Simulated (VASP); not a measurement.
# KCrO3 (Pm-3m) in VASP: relaxation of cell and atoms with r2SCAN+U

Aim: the relaxation of cell and atoms of KCrO3 with r2SCAN+U.

Program: VASP 6.6.1. These are calculated values, not measurements. Logs are shortened: lines on timing, memory, paths and dates and some standing lists are left out, and cuts for length are marked.

## 1. The cell of the first run

The structure is cubic, space group Pm-3m (No. 221). Conventional cell: a = 3.689 Å, b = 3.689 Å, c = 3.689 Å, α = 90.00°, β = 90.00°, γ = 90.00°. Within 2.4 Å of Cr (site symmetry m-3m) lie 6 O at 1.84 Å. Within 2.4 Å of O (site symmetry 4/mmm) lie 2 Cr at 1.84 Å. Within 3.4 Å of K (site symmetry m-3m) lie 12 O at 2.61 Å and 8 Cr at 3.19 Å.

## 2. Relaxation of cell and atoms, r2SCAN+U, collinear spin, ferromagnetic start

Contents of POSCAR:

```
KCrO3
1.0
    3.6886630200      0.0000000000      0.0000000000
    0.0000000000      3.6886630200      0.0000000000
    0.0000000000      0.0000000000      3.6886630200
Cr O K
1 3 1
Direct
    0.0000000000      0.0000000000      0.0000000000
    0.5000000000      0.0000000000      0.0000000000
    0.0000000000      0.5000000000      0.0000000000
    0.0000000000      0.0000000000      0.5000000000
    0.5000000000      0.5000000000      0.5000000000
```

Contents of INCAR.step1:

```
SYSTEM = KCrO3
PREC = Accurate
ENCUT = 660
ISMEAR = -1
SIGMA = 0.1
LREAL = .False.
LASPH = .True.
NELM = 200
ISPIN = 2
MAGMOM = 1 0 0 0 0
LMAXMIX = 4
LDAU = .True.
LDAUTYPE = 2
LDAUL = 2 -1 -1
LDAUU = 1.9 0 0
LDAUJ = 0 0 0
GGA = PE
ALGO = Normal
EDIFF = 1E-5
LWAVE = .True.
LCHARG = .False.
GGA_COMPAT = .False.
IBRION = 2
ISIF = 3
EDIFFG = -0.005
NELMIN = 4
NSW = 100
```

Contents of INCAR.step2:

```
SYSTEM = KCrO3
PREC = Accurate
ENCUT = 660
EDIFF = 1E-7
ISMEAR = -1
SIGMA = 0.1
LREAL = .False.
LASPH = .True.
NELM = 200
ALGO = Normal
ISIF = 3
LWAVE = .False.
LCHARG = .False.
ISPIN = 2
MAGMOM = 1 0 0 0 0
LORBIT = 11
LMAXMIX = 4
LDAU = .True.
LDAUTYPE = 2
LDAUL = 2 -1 -1
LDAUU = 1.9 0 0
LDAUJ = 0 0 0
LDAUPRINT = 1
METAGGA = R2SCAN
LMIXTAU = .True.
IBRION = 2
NSW = 80
EDIFFG = -0.03
ISTART = 1
GGA_COMPAT = .False.
NELMIN = 4
```

Contents of KPOINTS:

```
Automatic mesh
0
Gamma
  6 6 6
  0 0 0
```

Potentials or basis: VASP PAW PBE potentials, release 64 (Cr_pv, O, K_sv).

Launch:

```sh
cat potpaw_PBE.64/Cr_pv/POTCAR potpaw_PBE.64/O/POTCAR potpaw_PBE.64/K_sv/POTCAR > POTCAR
cp INCAR.step1 INCAR
mpirun -np 1 vasp_std > vasp.out
cp INCAR.step2 INCAR
mpirun -np 1 vasp_std > vasp.out
```

OUTCAR:

```text
SYSTEM = KCrO3
   PREC = Accurate
   ENCUT = 660
   EDIFF = 1E-7
   ISMEAR = -1
   LREAL = .False.
   LASPH = .True.
   NELM = 200
   ISIF = 3
   ISPIN = 2
   LORBIT = 11
   METAGGA = R2SCAN
   IBRION = 2
   NSW = 80
   EDIFFG = -0.03
   ISTART = 1
   NELMIN = 4

 ion  position               nearest neighbor table
   1  0.000  0.000  0.000-   2 1.84   3 1.84   4 1.84   4 1.84   3 1.84   2 1.84   5 3.19   5 3.19
                             5 3.19   5 3.19   5 3.19   5 3.19   5 3.19   5 3.19
   2  0.500  0.000  0.000-   1 1.84   1 1.84   5 2.61   5 2.61   5 2.61   5 2.61
   3  0.000  0.500  0.000-   1 1.84   1 1.84   5 2.61   5 2.61   5 2.61   5 2.61
   4  0.000  0.000  0.500-   1 1.84   1 1.84   5 2.61   5 2.61   5 2.61   5 2.61
   5  0.500  0.500  0.500-   2 2.61   3 2.61   4 2.61   2 2.61   3 2.61   2 2.61   4 2.61   2 2.61
                             3 2.61   4 2.61   3 2.61   4 2.61   1 3.19   1 3.19   1 3.19   1 3.19

  LATTYP: Found a simple cubic cell.
 ALAT       =     3.6886630200

  Lattice vectors:

 A1 = (   3.6886630200,   0.0000000000,   0.0000000000)
 A2 = (   0.0000000000,   3.6886630200,   0.0000000000)
 A3 = (   0.0000000000,   0.0000000000,   3.6886630200)

Analysis of symmetry for initial positions (statically):
=====================================================================
 Subroutine PRICEL returns:
 Original cell was already a primitive cell.

 Routine SETGRP: Setting up the symmetry group for a
 simple cubic supercell.

 Subroutine GETGRP returns: Found 48 space group operations
 (whereof 48 operations were pure point group operations)
 out of a pool of 48 trial point group operations.

The static configuration has the point symmetry O_h .

Analysis of symmetry for dynamics (positions and initial velocities):
=====================================================================
 Subroutine PRICEL returns:
 Original cell was already a primitive cell.

 Routine SETGRP: Setting up the symmetry group for a
 simple cubic supercell.

 Subroutine GETGRP returns: Found 48 space group operations
 (whereof 48 operations were pure point group operations)
 out of a pool of 48 trial point group operations.

The dynamic configuration has the point symmetry O_h .

Analysis of structural, dynamic, and magnetic symmetry:
=====================================================================
 Subroutine PRICEL returns:
 Original cell was already a primitive cell.

 Routine SETGRP: Setting up the symmetry group for a
 simple cubic supercell.

 Subroutine GETGRP returns: Found 48 space group operations
 (whereof 48 operations were pure point group operations)
 out of a pool of 48 trial point group operations.

The overall configuration has the point symmetry O_h .

 Subroutine INISYM returns: Found 48 space group operations
 (whereof 48 operations are pure point group operations),
 and found     1 'primitive' translations

----------------------------------------------------------------------------------------

                                     Primitive cell

  volume of cell :      50.1888

  direct lattice vectors                    reciprocal lattice vectors
     3.688663020  0.000000000  0.000000000     0.271100937  0.000000000  0.000000000
     0.000000000  3.688663020  0.000000000     0.000000000  0.271100937  0.000000000
     0.000000000  0.000000000  3.688663020     0.000000000  0.000000000  0.271100937

  length of vectors
     3.688663020  3.688663020  3.688663020     0.271100937  0.271100937  0.271100937

  position of ions in fractional coordinates (direct lattice)
     0.000000000  0.000000000  0.000000000
     0.500000000  0.000000000  0.000000000
     0.000000000  0.500000000  0.000000000
     0.000000000  0.000000000  0.500000000
     0.500000000  0.500000000  0.500000000

  ion indices of the primitive-cell ions
[... 88 lines left out ...]
   ISMEAR =    -1;   SIGMA  =   0.10  broadening in eV -4-tet -1-fermi 0-gaus
   EFERMI_NEDOS =   21; number of points for ismear=-14 and -15
   IALGO  =     38    algorithm
   IMIX   =      4    mixing-type and parameters
     AMIX     =   0.40;   BMIX     =  1.00
     AMIX_MAG =   1.60;   BMIX_MAG =  1.00
  volume/ion in A,a.u.               =      10.04        67.74
  Fermi-wavevector in a.u.,A,eV,Ry     =   1.505084  2.844196 30.820973  2.265278
  Thomas-Fermi vector in A             =   2.615979
   LORBIT       =     11    0 simple, 1 ext, 2 COOP (PROOUT), +10 PAW based schemes
 LDA+U is selected, type is set to LDAUTYPE =  2
   angular momentum for each species LDAUL =     2   -1   -1
   U (eV)           for each species LDAUU =   1.9  0.0  0.0
   J (eV)           for each species LDAUJ =   0.0  0.0  0.0
   METAGGA = R2SCAN    functional components
   LHFCALC =     F    Hartree Fock is set to
   AEXX    =    0.0000 exact exchange contribution
   IVDW    =     0    specifies the selected vdW correction
   LEPSILON=     F    determine dielectric tensor
   LRPA    =     F    only Hartree local field effects (RPA)
 conjugate gradient relaxation of ions
 spin polarized calculation
  energy-cutoff  :      660.00
  volume of cell :       50.19
 maximum number of plane-waves:      1956
 NGX is ok and might be reduce to    32
   NGX = 15   NGY = 15   NGZ = 15

--------------------------------------- Ionic step        1  -------------------------------------------

 number of electron      38.9999996 magnetization       1.0002493

 Free energy of the ion-electron system (eV)
  ---------------------------------------------------
  ext. energy  EPLUGINS =         0.00000000
  ---------------------------------------------------
  free energy    TOTEN  =       -45.88372430 eV

  energy without entropy =      -45.80503189  energy(sigma->0) =      -45.84437809

------------------------ aborting loop because EDIFF is reached ----------------------------------------

  FORCE on cell =-STRESS in cart. coord.  units (eV):
  Direction    XX          YY          ZZ          XY          YZ          ZX
  --------------------------------------------------------------------------------------
  -------------------------------------------------------------------------------------
  Total        4.7502462      4.7502462      4.7502462     -0.0000000      0.0000000     -0.0000000
  in kB      151.6420889    151.6420889    151.6420889     -0.0000000      0.0000000     -0.0000000
  external PRESSURE =     151.6420889 kB  Pullay stress =       0.0000000 kB
[... 61 lines left out ...]
  FREE ENERGIE OF THE ION-ELECTRON SYSTEM (eV)
  ---------------------------------------------------
  free  energy   TOTEN  =       -46.0110530350 eV

  energy  without entropy=      -45.8815539515  energy(sigma->0) =      -45.94630349

atom =   1  type =  1  l = 2

 onsite density matrix

spin component  1

  0.6612  0.0000  0.0000 -0.0000  0.0000
  0.0000  0.6612 -0.0000 -0.0000  0.0000
  0.0000 -0.0000  0.4129  0.0000 -0.0000
 -0.0000 -0.0000  0.0000  0.6612 -0.0000
  0.0000  0.0000 -0.0000 -0.0000  0.4129

spin component  2

  0.1344 -0.0000 -0.0000 -0.0000 -0.0000
 -0.0000  0.1344  0.0000 -0.0000 -0.0000
 -0.0000  0.0000  0.3340 -0.0000 -0.0000
 -0.0000 -0.0000 -0.0000  0.1344  0.0000
 -0.0000 -0.0000 -0.0000  0.0000  0.3340

 occupancies and eigenvectors

  o =  0.1344  v =  0.0000  0.0000  0.0000  0.0000  0.0000  0.0000 -0.0208  0.0000  0.9998 -0.0000      0.0000  0.0000  0.0000  0.0000  0.0000  0.0000  0.0000  0.0000  0.0000  0.0000
  o =  0.1344  v =  0.0000  0.0000  0.0000  0.0000  0.0000  1.0000  0.0000  0.0000  0.0000  0.0000      0.0000  0.0000  0.0000  0.0000  0.0000  0.0000  0.0000  0.0000  0.0000  0.0000
  o =  0.1344  v =  0.0000  0.0000  0.0000  0.0000  0.0000  0.0000  0.9998  0.0000  0.0208  0.0000      0.0000  0.0000  0.0000  0.0000  0.0000  0.0000  0.0000  0.0000  0.0000  0.0000
  o =  0.3340  v =  0.0000  0.0000  0.0000  0.0000  0.0000  0.0000  0.0000 -0.9986  0.0000 -0.0530      0.0000  0.0000  0.0000  0.0000  0.0000  0.0000  0.0000  0.0000  0.0000  0.0000
  o =  0.3340  v =  0.0000  0.0000  0.0000  0.0000  0.0000  0.0000 -0.0000 -0.0530  0.0000  0.9986      0.0000  0.0000  0.0000  0.0000  0.0000  0.0000  0.0000  0.0000  0.0000  0.0000
  o =  0.4129  v =  0.0000  0.0000  0.9996 -0.0000 -0.0295  0.0000  0.0000  0.0000  0.0000  0.0000      0.0000  0.0000  0.0000  0.0000  0.0000  0.0000  0.0000  0.0000  0.0000  0.0000
  o =  0.4129  v =  0.0000 -0.0000 -0.0295 -0.0000 -0.9996  0.0000  0.0000  0.0000  0.0000  0.0000      0.0000  0.0000  0.0000  0.0000  0.0000  0.0000  0.0000  0.0000  0.0000  0.0000
  o =  0.6612  v =  1.0000  0.0000  0.0000  0.0000  0.0000  0.0000  0.0000  0.0000  0.0000  0.0000      0.0000  0.0000  0.0000  0.0000  0.0000  0.0000  0.0000  0.0000  0.0000  0.0000
  o =  0.6612  v =  0.0000  1.0000 -0.0000  0.0028 -0.0000  0.0000  0.0000  0.0000  0.0000  0.0000      0.0000  0.0000  0.0000  0.0000  0.0000  0.0000  0.0000  0.0000  0.0000  0.0000
  o =  0.6612  v =  0.0000  0.0028 -0.0000 -1.0000  0.0000  0.0000  0.0000  0.0000  0.0000  0.0000      0.0000  0.0000  0.0000  0.0000  0.0000  0.0000  0.0000  0.0000  0.0000  0.0000

--------------------------------------- Ionic step        3  -------------------------------------------

 number of electron      39.0000016 magnetization       1.0004212

 Free energy of the ion-electron system (eV)
  ---------------------------------------------------
  ext. energy  EPLUGINS =         0.00000000
  ---------------------------------------------------
  free energy    TOTEN  =       -46.06854474 eV

  energy without entropy =      -45.96300681  energy(sigma->0) =      -46.01577578

 E-fermi :   2.9302     XC(G=0): -12.0570

 val. band max:        2.7414411355   @ k =   0.5000   0.3333   0.3333
 cond. band min:       2.9460633167   @ k =   0.3333   0.3333   0.1667
 fundamental gap:      0.2046221812
 Fermi energy:         2.9301943964

 spin component 1

 k-point     1 :       0.0000    0.0000    0.0000
  band No.  band energies     occupation
      1     -44.1529      1.00000
      2     -44.1529      1.00000
      3     -44.1529      1.00000
      4     -25.4884      1.00000
      5     -16.1875      1.00000
      6     -14.9011      1.00000
[... 529 lines left out ...]
     23       3.5380      0.00229
     24       8.5493      0.00000
 Fermi energy:         2.9301943964

 spin component 2

 k-point     1 :       0.0000    0.0000    0.0000
  band No.  band energies     occupation
      1     -41.6445      1.00000
      2     -41.6445      1.00000
      3     -41.6445      1.00000
      4     -25.5073      1.00000
      5     -16.6307      1.00000
      6     -15.3972      1.00000
[... 561 lines left out ...]
  FREE ENERGIE OF THE ION-ELECTRON SYSTEM (eV)
  ---------------------------------------------------
  free  energy   TOTEN  =       -46.0685447390 eV

  energy  without entropy=      -45.9630068123  energy(sigma->0) =      -46.01577578

 reached required accuracy - stopping structural energy minimisation

 total charge

# of ion       s       p       d       tot
------------------------------------------
    1        1.009   6.474   3.842  11.325
    2        1.575   3.444   0.000   5.019
    3        1.575   3.444   0.000   5.019
    4        1.575   3.444   0.000   5.019
    5        1.967   5.715   0.058   7.741
--------------------------------------------------
tot          7.702  22.519   3.901  34.122

 magnetization (x)

# of ion       s       p       d       tot
------------------------------------------
    1        0.476   0.021   1.737   2.234
    2       -0.004  -0.235   0.000  -0.240
    3       -0.004  -0.235   0.000  -0.240
    4       -0.004  -0.235   0.000  -0.240
    5       -0.000  -0.008   0.001  -0.008
--------------------------------------------------
tot          0.463  -0.693   1.738   1.508
```

Wall time 34 min (1 thread of Oxide Virtual Turin-like, shared host); peak memory 0.25 GiB.

Results:

```
Free energy                                           : -46.0685 eV
Relaxed volume                                        : 10.91 Å³/atom
Relaxed cell                                          : a = 3.792 Å, b = 3.792 Å, c = 3.792 Å, α = 90.00°, β = 90.00°, γ = 90.00°
Space group after relaxing (to 0.1 Å)                 : Pm-3m (No. 221)
Energy gained by relaxing                             : 37.0 meV/atom
Ionic steps                                           : 3
Pressure after relaxing                               : 0.0 GPa
Band gap on the k mesh                                : zero (filled and empty bands overlap)
Net moment                                            : 1.00 μB per cell
Site moments                                          : Cr +2.23; O -0.24; K -0.01 μB
Valence electrons inside the program's atomic spheres : Cr 11.32; O 5.02; K 7.74
```

The path:
| step | energy change (eV) | largest force (eV/Å) | pressure (GPa) | volume (Å³) |
| --- | --- | --- | --- | --- |
| 1 | 0.0000 | 0.0000 | 15.16 | 50.19 |
| 2 | -0.1273 | 0.0000 | -6.08 | 57.41 |
| 3 | -0.1848 | 0.0000 | -0.01 | 54.53 |

Final structure:
```
Cr O K
1.0
     3.79206    0.00000    0.00000
     0.00000    3.79206    0.00000
     0.00000    0.00000    3.79206
Cr O K
1 3 1
Cartesian
  0.0000 0.0000 0.0000
  1.8960 0.0000 0.0000
  0.0000 1.8960 0.0000
  0.0000 0.0000 1.8960
  1.8960 1.8960 1.8960
```

Levels at points of the mesh, in eV from the Fermi level:
Spin up:
```tsv
k point	band 17	band 18	band 19	band 20	band 21	band 22
(0.00, 0.00, 0.00)	-1.17	-1.17	-1.17	-0.55	-0.55	-0.55
(0.50, 0.00, 0.00)	-2.37	-1.75	-0.97	-0.97	0.33	0.52
(0.50, 0.50, 0.00)	-1.55	-1.55	0.02	0.31	0.33	0.37
(0.50, 0.50, 0.50)	0.07	0.07	0.07	0.38	0.61	0.61
```
Spin down:
```tsv
k point	band 17	band 18	band 19	band 20	band 21	band 22
(0.00, 0.00, 0.00)	-1.12	-1.12	-1.12	1.44	1.44	1.44
(0.50, 0.00, 0.00)	-2.32	-1.53	-1.53	1.50	2.15	3.01
(0.50, 0.50, 0.00)	-2.10	-2.10	-0.66	3.00	3.00	3.14
(0.50, 0.50, 0.50)	-0.61	-0.61	-0.61	3.58	3.58	3.58
```

Eigenvalues of the final occupation matrices:
```
    site  spin  trace               eigenvalues
site 1 d     1   2.81  0.41 0.41 0.66 0.66 0.66
site 1 d     2   1.07  0.13 0.13 0.13 0.33 0.33
```

Caveat: the PAW data sets were made with another functional, which shifts forces and pressure a little; a cell with one magnetic atom can't hold antiferromagnetic order, which such compounds often take. The state reached can hang on the start; a lower one may exist.

The gap in the log of VASP goes by the Fermi energy; the results here count the filled bands.